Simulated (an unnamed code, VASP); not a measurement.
# As2S3 (relaxed from arsenic sulfide glass): VASP beside the unnamed code

Wanted: the spread between two codes on one cell, functional and k mesh. Of the first pair: The structure shown is the end of the unnamed-code relaxation below.

Calculated with the unnamed code; plane waves, with VASP 6.6.1 beside it; PBE with D3(BJ) and PBEsol.

### Step 1. Starting point

The cell holds 50 atoms: 20 As and 30 S. Cell: a = 10.905 Å, b = 10.661 Å, c = 11.026 Å, α = 90.0°, β = 90.0°, γ = 90.0°. As first built, before any earlier steps moved the atoms or strained the cell (in the runner's words): 50 atoms (20 As, 30 S) placed at random at 3.186 g/cm^3 and pushed apart to contact distance.

### Step 2. The unnamed code: relaxation, PBE with D3(BJ)

The unnamed code runs on its default PAW (the set named soft_2) files.

This run makes the geometry at which the two programs are then compared.

input.yaml reads:

```yaml
crystal:
  lattice:
    - [11.38583, 0.0, 0.0]
    - [0.0, 11.41995, 0.0]
    - [0.0, 0.0, 11.89682]
  atoms:
    - { symbol: As, position: [0.41998, 0.86704, 0.08452] }
    - { symbol: As, position: [0.91321, 0.16772, 0.50585] }
    - { symbol: As, position: [0.57191, 0.31834, 0.51345] }
    - { symbol: As, position: [0.16237, 0.75181, 0.40905] }
    - { symbol: As, position: [0.27646, 0.43775, 0.40079] }
    - { symbol: As, position: [0.03182, 0.05457, 0.3678] }
    - { symbol: As, position: [0.94179, 0.35171, 0.91361] }
    - { symbol: As, position: [0.22968, 0.48515, 0.98513] }
    - { symbol: As, position: [0.84702, 0.5565, 0.69989] }
    - { symbol: As, position: [0.37471, 0.32297, 0.02794] }
    - { symbol: As, position: [0.79005, 0.80562, 0.48119] }
    - { symbol: As, position: [0.79968, 0.77278, 0.93413] }
    - { symbol: As, position: [0.1376, 0.48051, 0.57395] }
    - { symbol: As, position: [0.06675, 0.8822, 0.76495] }
    - { symbol: As, position: [0.59193, 0.28839, 0.80583] }
    - { symbol: As, position: [0.62739, 0.5057, 0.74188] }
    - { symbol: As, position: [0.30747, 0.76127, 0.57359] }
    - { symbol: As, position: [0.91382, 0.12555, 0.91682] }
    - { symbol: As, position: [0.1844, 0.02102, 0.00076] }
    - { symbol: As, position: [0.6794, 0.91181, 0.2429] }
    - { symbol: S, position: [0.14067, 0.34199, 0.87812] }
    - { symbol: S, position: [0.70252, 0.67346, 0.04665] }
    - { symbol: S, position: [0.24951, 0.5989, 0.67478] }
    - { symbol: S, position: [0.01529, 0.89426, 0.48298] }
    - { symbol: S, position: [0.87646, 0.35379, 0.73231] }
    - { symbol: S, position: [0.0448, 0.08732, 0.77829] }
    - { symbol: S, position: [0.77115, 0.70615, 0.33208] }
    - { symbol: S, position: [0.34106, 0.60578, 0.3495] }
    - { symbol: S, position: [0.54752, 0.01801, 0.04005] }
    - { symbol: S, position: [0.12554, 0.49405, 0.1522] }
    - { symbol: S, position: [0.68963, 0.9693, 0.42954] }
    - { symbol: S, position: [0.11155, 0.18222, 0.49511] }
    - { symbol: S, position: [0.03916, 0.60465, 0.46215] }
    - { symbol: S, position: [0.56577, 0.51181, 0.5604] }
    - { symbol: S, position: [0.93878, 0.62505, 0.84741] }
    - { symbol: S, position: [0.10993, 0.84171, 0.9487] }
    - { symbol: S, position: [0.86312, 0.34043, 0.41336] }
    - { symbol: S, position: [0.0211, 0.10291, 0.08017] }
    - { symbol: S, position: [0.59003, 0.09024, 0.19324] }
    - { symbol: S, position: [0.41657, 0.29365, 0.38971] }
    - { symbol: S, position: [0.66761, 0.78365, 0.76824] }
    - { symbol: S, position: [0.15096, 0.35942, 0.26162] }
    - { symbol: S, position: [0.265, 0.96618, 0.16858] }
    - { symbol: S, position: [0.39876, 0.28372, 0.83661] }
    - { symbol: S, position: [0.2556, 0.90602, 0.69394] }
    - { symbol: S, position: [0.53505, 0.67166, 0.80505] }
    - { symbol: S, position: [0.6546, 0.32283, 0.98527] }
    - { symbol: S, position: [0.53479, 0.44318, 0.04338] }
    - { symbol: S, position: [0.503, 0.80887, 0.24599] }
    - { symbol: S, position: [0.69346, 0.31749, 0.35829] }
kpoints:
  mp_grid: { grid: [1, 1, 1] }
hamiltonian:
  xc: pbe
  dispersion: d3bj
scf:
  occupations: { method: fermi_dirac, width: 0.05 }
output:
  forces: true
  stress: true
relax:
  f_tol: 0.04
  max_steps: 60
  cell: { stress_tol: 0.1, fix: [alpha, beta, gamma] }
```

Launch:

```bash
$ dft run input.yaml --threads 4 --pin off --max-ram 15360MiB --backend cpu --events-out ev --progress --plain --runs-dir out
```

Numbers of over 12 decimals in the logs are rounded to 6 here.

Output:

```text
The last accepted step is kept in <dir> (removed where the run ends without a failure and the disk answers)
Engine: dft, aarch64-unknown-linux-gnu
Pseudopotentials: kind: paw
Pseudopotential: As, paw, valence charge 15, recommended cutoff 420 eV (normal), As.paw
Pseudopotential: S, paw, valence charge 6, recommended cutoff 420 eV (normal), S.paw
Functional definition: PBE
  parameter kappa = 0.804
  parameter beta = 0.066725
  exchange = pbe_x(kappa = kappa, mu = beta*pi^2/3)
  correlation = pbe_c(beta = beta)
Crystal: 50 atoms, lattice volume = 1546.891 Å³
Basis set: ecut = 420 eV, 30199 PW (Γ), exchange–correlation on 160×160×160 points (8 copies of the dense FFT grid, shifted against one another)
Bands: 290, of which v1, the nominal top of the filled ones, is band 240 counted from 1 (239 counted from 0)
Symmetry: 1 space group operations
Space group: P1 (ITA 1), of the structure as read, at distance tolerance 1.2e-4 Å
k-points: 1
Non-local potential: As, projectors of the file, l = 0: 2, l = 1: 2, l = 2: 3, l = 3: 1
Non-local potential: S, projectors of the file, l = 0: 2, l = 1: 2, l = 2: 2
PAW form: soft (Blöchl's): semilocal exchange-correlation on the pseudo side does not see the compensation charge
PAW one-centre angular grid: As, 590 points (default); XC on 64 Gauss nodes
PAW one-centre angular grid: S, 110 points (default); XC on 64 Gauss nodes
Initial density: superposition of atomic densities (neutral atoms: chi_scale 0, normalization atom), corrected by the library's trained network
Initial wavefunctions: pseudopotential atomic-orbital guess
Functional: x = pbe(κ = 0.804, μ = 0.219515), c = pbe(β = 0.066725)
SCF iter   1: F=—  HF=-124197.819221 eV  |F-HF|=—  |Δ(HF+E_count)|=         —  Δρ=3.20e-3  dr2=4.37e-1  ethr=1.77e-3  ⟨swp⟩=6.0  Hψ=1094  notcnv=0  defer=3
preconditioner: auto → Resta (q_TF=auto, 2.245 Å⁻¹)  ε∞=4.2  [insulator: Δε(μ)=1.252 eV  Ē_g=8.839 eV  σ=0.050 eV  W_gap=1.00  n_scr=272 (ndim 8)  ℏωp=15.8 eV  f_vac=0.204  D(μ)=0.00/eV (n_scr^D=0)  ε∞_Penn≈4.2]
SCF iter   2: F=—  HF=-124197.727599 eV  |F-HF|=—  |Δ(HF+E_count)|=   9.16e-2  Δρ=1.69e-3  dr2=8.84e-2  ethr=9.11e-5  ⟨swp⟩=2.0  Hψ=343  notcnv=0  defer=34
SCF iter   3: F=—  HF=-124197.711132 eV  |F-HF|=—  |Δ(HF+E_count)|=   1.65e-2  Δρ=5.46e-4  dr2=1.22e-2  ethr=1.84e-5  ⟨swp⟩=2.0  Hψ=397  notcnv=0  defer=34
SCF iter   4: F=—  HF=-124197.709800 eV  |F-HF|=—  |Δ(HF+E_count)|=   1.33e-3  Δρ=2.32e-4  dr2=2.15e-3  ethr=2.55e-6  ⟨swp⟩=2.0  Hψ=478  notcnv=0  defer=34
SCF iter   5: F=—  HF=-124197.709857 eV  |F-HF|=—  |Δ(HF+E_count)|=   5.68e-5  Δρ=1.17e-4  dr2=5.34e-4  ethr=4.48e-7  ⟨swp⟩=2.0  Hψ=419  notcnv=0  defer=34
SCF iter   6: F=—  HF=-124197.709882 eV  |F-HF|=—  |Δ(HF+E_count)|=   2.55e-5  Δρ=4.48e-5  dr2=8.20e-5  ethr=1.11e-7  ⟨swp⟩=2.0  Hψ=373  notcnv=0  defer=34
SCF iter   7: F=—  HF=-124197.709703 eV  |F-HF|=—  |Δ(HF+E_count)|=   1.79e-4  Δρ=1.81e-5  dr2=1.31e-5  ethr=1.71e-8  ⟨swp⟩=2.0  Hψ=490  notcnv=0  defer=40
SCF iter   8: F=—  HF=-124197.709709 eV  |F-HF|=—  |Δ(HF+E_count)|=   6.52e-6  Δρ=7.43e-6  dr2=2.23e-6  ethr=2.73e-9  ⟨swp⟩=2.0  Hψ=450  notcnv=0  defer=40
SCF iter   9: F=—  HF=-124197.709710 eV  |F-HF|=—  |Δ(HF+E_count)|=   1.32e-6  Δρ=2.89e-6  dr2=3.66e-7  ethr=4.65e-10  ⟨swp⟩=2.0  Hψ=418  notcnv=0  defer=40
SCF iter  10: F=-124197.709711 eV  HF=-124197.709711 eV  |F-HF|=5.68e-10  |Δ(HF+E_count)|=   1.98e-7  Δρ=1.32e-6  dr2=6.95e-8  ethr=2.08e-11  ⟨swp⟩=4.0  Hψ=826  notcnv=0
SCF 1 converged in 10 iterations: F = -124197.709711 eV  dr2 = 6.95e-8
  greatest PAW one-centre occupation: 1.000 electrons in one spin orbital (limit 2), on the As atom at site 19 (counted from 0), in its partial waves of l = 2
relax step   1: F+E_penalty+E_count = -124197.70971061 eV  Δ(F+E_penalty+E_count) = +0.000e0 eV  max|allowed force component| = 5.629e-2 eV/Å  Δτ_max = 0.0000 Å  P = -1.178 GPa  Ω = 1546.891 Å³  fix = [alpha, beta, gamma]  reactions: alpha +0.085, beta +0.029, gamma -0.236 GPa/rad  (10 SCF iters, dr2 threshold 1.00e-7 eV, accepted)
Crystal: 50 atoms, lattice volume = 1340.733 Å³
Basis set: ecut = 420 eV, 26181 PW (Γ), exchange–correlation on 160×160×160 points (8 copies of the dense FFT grid, shifted against one another)
Initial density: handed on by an earlier stage of this run
Initial wavefunctions: those handed on with the density
iter 1 solved again at ethr=1.55e-4 eV; its pass at ethr=3.10e-3 eV (dr2=7.45e-1 eV) is discarded
SCF iter   1: F=—  HF=-124198.566303 eV  |F-HF|=—  |Δ(HF+E_count)|=         —  Δρ=8.92e-3  dr2=7.54e-1  ethr=1.55e-4  ⟨swp⟩=4.0  Hψ=1242  notcnv=0
preconditioner: auto → Resta (q_TF=auto, 2.299 Å⁻¹)  ε∞=4.6  [insulator: Δε(μ)=0.986 eV  Ē_g=9.005 eV  σ=0.050 eV  W_gap=1.00  n_scr=260 (ndim 8)  ℏωp=17.0 eV  f_vac=0.139  D(μ)=0.00/eV (n_scr^D=0)  ε∞_Penn≈4.6]
[...]
SCF converged after 6 iterations
Free energy (F): -124198.966441 eV
Harris-Foulkes:  -124198.966441 eV  (|F-HF|=4.07e-10)
Internal energy: -124198.966169 eV  (E = F + TS)
E sigma→0 (E₀):  -124198.966305 eV
Entropy (-TS):   -0.000271 eV (-0.005 meV/atom)
Fermi energy:    5.446287 eV
--- Per-component energies (eV) ---
  E_band       = -6507.974554
  E_kinetic    = 5215.317403
  E_local      = -55779.401488  (includes V_loc(G=0)·N_el)
  E_nonlocal   = -12538.041141
  E_hartree    = 28131.835056
  E_xc         = -4476.162542
  E_vxc        = -4176.179181  (∫ρ·V_xc dr)
  E_paw        = -54702.370439  (= ΣΔE_a)
  E_vpaw       = 4506.658598  (= ΣTr[D̂ρ^β])
  E_aug_tail   = 0.000198  (compensation charges beyond the density's cutoff)
  E_ewald      = -30036.383033
  E_disp       = -13.760183  (pairwise vdW)
  E_smearing   = -0.000271  (= −TS)
  E_closure    = 0.000000  (closes the sum)
  Σ components = -124198.966441   (vs F -124198.966441, Δ=0.00e0)
--- Forces (eV/Å), atoms counted from 1 ---
  atom   1  As     0.03180211     0.00205914    -0.02115566
  atom   2  As    -0.02076884     0.00311584    -0.00187795
  atom   3  As     0.01467845    -0.01139636    -0.00095644
  atom   4  As    -0.00184112    -0.00400782    -0.00573944
  atom   5  As    -0.00017590     0.01657143    -0.00863579
  atom   6  As     0.00556165     0.02051796     0.00746867
  atom   7  As     0.00323207     0.01140952    -0.01009847
  atom   8  As     0.00872146    -0.00794070     0.00107992
  atom   9  As     0.00021227    -0.02932877    -0.02262159
  atom  10  As    -0.01480213    -0.01114933    -0.02025851
  atom  11  As     0.00142098    -0.00968732    -0.02010125
  atom  12  As    -0.01013164    -0.01410940     0.00752582
  atom  13  As    -0.01038988     0.01151940     0.00349763
  atom  14  As     0.01722214    -0.00795098    -0.00852473
  atom  15  As    -0.00392622     0.00559943     0.02400035
  atom  16  As    -0.00390394     0.00077134     0.02304904
  atom  17  As     0.01054122     0.02397017     0.01452960
  atom  18  As    -0.02381182     0.00194946    -0.01023871
  atom  19  As     0.01289370    -0.02791221     0.00490483
  atom  20  As     0.00407063    -0.01130961    -0.00885066
  atom  21  S     -0.00594378     0.00123559     0.00564465
  atom  22  S      0.02882692     0.02768811    -0.01250072
  atom  23  S      0.00117638    -0.01229245     0.00749349
  atom  24  S      0.00265929    -0.00058365    -0.00220674
[...]
atom  43  S     -0.01778279     0.01730497    -0.00394484
  atom  44  S     -0.00923394     0.00258264     0.01562887
  atom  45  S      0.00077114    -0.03017127     0.00565905
  atom  46  S      0.02207093     0.01470989    -0.01921810
  atom  47  S      0.00880483    -0.01631593    -0.00058435
  atom  48  S      0.00080702     0.01385058    -0.00596603
  atom  49  S     -0.00263489    -0.01756943     0.01696803
  atom  50  S     -0.00208486    -0.01165382     0.00332388
  max |Σ_I F_I| component: 2.00e-5 eV/Å
--- Stress (GPa, compression-positive) ---
        0.039605       0.281847       0.086294
        0.281847      -0.025750      -0.216023
        0.086294      -0.216023      -0.017310
  P = ⅓ Tr σ = -0.0012 GPa (-0.012 kbar)
--- Relaxed structure (11 steps of the walk, 11 accepted, 1 SCFs on fresh bases) ---
  F+E_penalty+E_count = -124198.96644061 eV   max|allowed force component| = 3.180e-2 eV/Å   (the final SCF, on the basis selected at the relaxed cell)
  cell:  # Å, volume = 1281.8343 Å³
    - [10.904842, 0, 0]
    - [0, 10.660942, 0]
    - [0, 0, 11.025973]
  atoms:
    - { symbol: As, position: [0.407560, 0.839828, 0.085498] }
    - { symbol: As, position: [0.912318, 0.179531, 0.494111] }
    - { symbol: As, position: [0.571283, 0.301095, 0.508278] }
    - { symbol: As, position: [0.181112, 0.734448, 0.390628] }
    - { symbol: As, position: [0.268589, 0.411014, 0.412622] }
    - { symbol: As, position: [0.049406, 0.066762, 0.352159] }
    - { symbol: As, position: [0.919907, 0.365225, 0.914223] }
    - { symbol: As, position: [0.216166, 0.499869, 0.993126] }
    - { symbol: As, position: [0.831792, 0.574572, 0.678640] }
    - { symbol: As, position: [0.362293, 0.325329, 0.050907] }
    - { symbol: As, position: [0.810878, 0.813211, 0.497415] }
    - { symbol: As, position: [0.820738, 0.777384, 0.947669] }
    - { symbol: As, position: [0.147644, 0.475444, 0.611331] }
    - { symbol: As, position: [0.086066, 0.882771, 0.744667] }
    - { symbol: As, position: [0.586157, 0.275352, 0.815560] }
    - { symbol: As, position: [0.617500, 0.510277, 0.752642] }
    - { symbol: As, position: [0.335341, 0.767298, 0.563020] }
    - { symbol: As, position: [0.886381, 0.121400, 0.912100] }
    - { symbol: As, position: [0.174891, 0.037951, 0.011330] }
    - { symbol: As, position: [0.695397, 0.895816, 0.234643] }
    - { symbol: S, position: [0.127438, 0.347331, 0.876139] }
    - { symbol: S, position: [0.725708, 0.648964, 0.054550] }
    - { symbol: S, position: [0.263921, 0.619512, 0.699063] }
    - { symbol: S, position: [0.025074, 0.898483, 0.477144] }
    - { symbol: S, position: [0.858014, 0.356303, 0.715699] }
    - { symbol: S, position: [0.034243, 0.095877, 0.770024] }
    - { symbol: S, position: [0.784324, 0.695358, 0.341089] }
    - { symbol: S, position: [0.347466, 0.581823, 0.335222] }
    - { symbol: S, position: [0.546514, -0.012235, 0.012541] }
    - { symbol: S, position: [0.093745, 0.500105, 0.162718] }
    - { symbol: S, position: [0.702374, 0.980858, 0.428844] }
    - { symbol: S, position: [0.122414, 0.190909, 0.506792] }
    - { symbol: S, position: [0.046311, 0.595604, 0.474482] }
    - { symbol: S, position: [0.545951, 0.507379, 0.559638] }
    - { symbol: S, position: [0.953307, 0.635368, 0.827900] }
    - { symbol: S, position: [0.132542, 0.840474, 0.945084] }
    - { symbol: S, position: [0.862328, 0.364456, 0.395433] }
    - { symbol: S, position: [-0.013304, 0.088376, 0.092930] }
    - { symbol: S, position: [0.596467, 0.082961, 0.166378] }
    - { symbol: S, position: [0.411347, 0.259874, 0.375917] }
    - { symbol: S, position: [0.677861, 0.804956, 0.770457] }
    - { symbol: S, position: [0.123211, 0.347917, 0.270504] }
    - { symbol: S, position: [0.271865, 0.972350, 0.185808] }
    - { symbol: S, position: [0.384008, 0.273308, 0.845631] }
    - { symbol: S, position: [0.279577, 0.937115, 0.673053] }
    - { symbol: S, position: [0.530129, 0.700420, 0.812995] }
    - { symbol: S, position: [0.649846, 0.327151, 1.005039] }
    - { symbol: S, position: [0.523081, 0.461078, 0.054815] }
    - { symbol: S, position: [0.512120, 0.787877, 0.253250] }
    - { symbol: S, position: [0.687126, 0.322579, 0.338044] }
```

Wall time 1.9 min (4 threads of Arm Neoverse V1, shared host); peak memory 1.6 GiB.

In the SCF lines HF is the Harris–Foulkes energy and dr2 the Hartree energy of the density residual, in eV; the loop may stop once dr2 is under the threshold and the program's other checks hold. Hψ counts applications of the Hamiltonian.

[end of part 1 of 3]

[Lines on the potential files, build, host, timing and source positions are cut from VASP's logs without a mark.]

[Logs are printed without paths, hosts, clocks, repeated set-up lines and the standing remarks that a program may print on its own settings, such as how far it seeks lower states.]

[Hosts, paths, dates, database ids (printed as entryN), source tags and the programs' standing remarks are cut or masked in the printed files.]

[VASP runs that did not converge can be left out without a line of their own.]
